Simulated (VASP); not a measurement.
Data:

```xyz
6
Lattice="4.2330 0.0000 0.0000 0.0000 4.2330 0.0000 0.0000 0.0000 2.6933" Properties=species:S:1:pos:R:3 pbc="T T T"
Si     0.0000     4.2330     0.0000
Si     2.1165     2.1165     1.3467
O      1.2987     1.2987     0.0000
O      3.4153     0.8178     1.3467
O      0.8178     3.4153     1.3467
O      2.9343     2.9343     2.6933
```

The numbers are results of PBE GGA, VASP's PBE PAW potentials (set 64) (plane waves; VASP), not measurements. Numerical set-up: 600 eV cut-off, 8×8×12 Γ-centred mesh, Gaussian smearing of 0.050 eV, potentials Si O.

Each row applies one change to this cell, which was relaxed at other settings and keeps the small stress of the first row; at a fixed cut-off the stress holds a Pulay part, so it need not integrate to ΔE exactly. Stress is in GPa, positive when the cell is compressed; gaps are those on the k-mesh, and 0.00 means metallic.

```
change                                                          ΔE (meV/atom)         σxx         σyy         σzz  largest shear component, with its sign (GPa)  largest force (eV/Å)    gap (eV)
--------------------------------------------------------------  -------------  ----------  ----------  ----------  --------------------------------------------  --------------------  ----------
none                                                                      0.0       -0.32       -0.32       -0.35                                          0.00                 0.001        5.02
biaxial strain of +0.5 % in the xy plane with the ions relaxed            0.5       -2.99       -2.99       -2.07                                          0.00                 0.000        4.89
biaxial strain of -0.5 % in the xy plane with the ions relaxed            0.9        2.57        2.57        1.45                                          0.00                 0.000        5.15
biaxial strain of +1.0 % in the xy plane with the ions relaxed            2.4       -5.44       -5.44       -3.73                                          0.00                 0.000        4.77
biaxial strain of -1.0 % in the xy plane with the ions relaxed            3.3        5.69        5.69        3.32                                          0.00                 0.001        5.29
biaxial strain of +1.5 % in the xy plane with the ions relaxed            5.4       -7.67       -7.67       -5.32                                          0.00                 0.001        4.65
biaxial strain of -1.5 % in the xy plane with the ions relaxed            7.2        9.04        9.04        5.27                                          0.00                 0.001        5.43
biaxial strain of +2.0 % in the xy plane with the ions relaxed            9.5       -9.70       -9.70       -6.85                                          0.00                 0.000        4.54
biaxial strain of -2.0 % in the xy plane with the ions relaxed           12.9       12.64       12.64        7.31                                          0.00                 0.001        5.58
biaxial strain of +2.5 % in the xy plane with the ions relaxed     (withheld)  (withheld)  (withheld)  (withheld)                                    (withheld)            (withheld)  (withheld)
biaxial strain of -2.5 % in the xy plane with the ions relaxed           20.4       16.50       16.50        9.45                                          0.00                 0.001        5.74
biaxial strain of +3.0 % in the xy plane with the ions relaxed           20.7      -13.20      -13.20       -9.73                                          0.00                 0.000        4.33
biaxial strain of -3.0 % in the xy plane with the ions relaxed     (withheld)  (withheld)  (withheld)  (withheld)                                    (withheld)            (withheld)  (withheld)
```

Q: Fill in the missing entries.

A: 
- biaxial strain of -3.0 % in the xy plane with the ions relaxed, ΔE (meV/atom): 29.8
- biaxial strain of -3.0 % in the xy plane with the ions relaxed, σxx: 20.60
- biaxial strain of -3.0 % in the xy plane with the ions relaxed, σyy: 20.60
- biaxial strain of -3.0 % in the xy plane with the ions relaxed, σzz: 11.68
- biaxial strain of -3.0 % in the xy plane with the ions relaxed, largest shear component, with its sign (GPa): 0.00
- biaxial strain of -3.0 % in the xy plane with the ions relaxed, largest force (eV/Å): 0.001
- biaxial strain of -3.0 % in the xy plane with the ions relaxed, gap (eV): 5.90
- biaxial strain of +2.5 % in the xy plane with the ions relaxed, ΔE (meV/atom): 14.7
- biaxial strain of +2.5 % in the xy plane with the ions relaxed, σxx: -11.54
- biaxial strain of +2.5 % in the xy plane with the ions relaxed, σyy: -11.54
- biaxial strain of +2.5 % in the xy plane with the ions relaxed, σzz: -8.32
- biaxial strain of +2.5 % in the xy plane with the ions relaxed, largest shear component, with its sign (GPa): 0.00
- biaxial strain of +2.5 % in the xy plane with the ions relaxed, largest force (eV/Å): 0.000
- biaxial strain of +2.5 % in the xy plane with the ions relaxed, gap (eV): 4.43

Failed runs are left out, and for metals the shear rows, which the mesh's noise covers.

The compound is SiO2 in the rutile structure, stishovite, a high-pressure form.
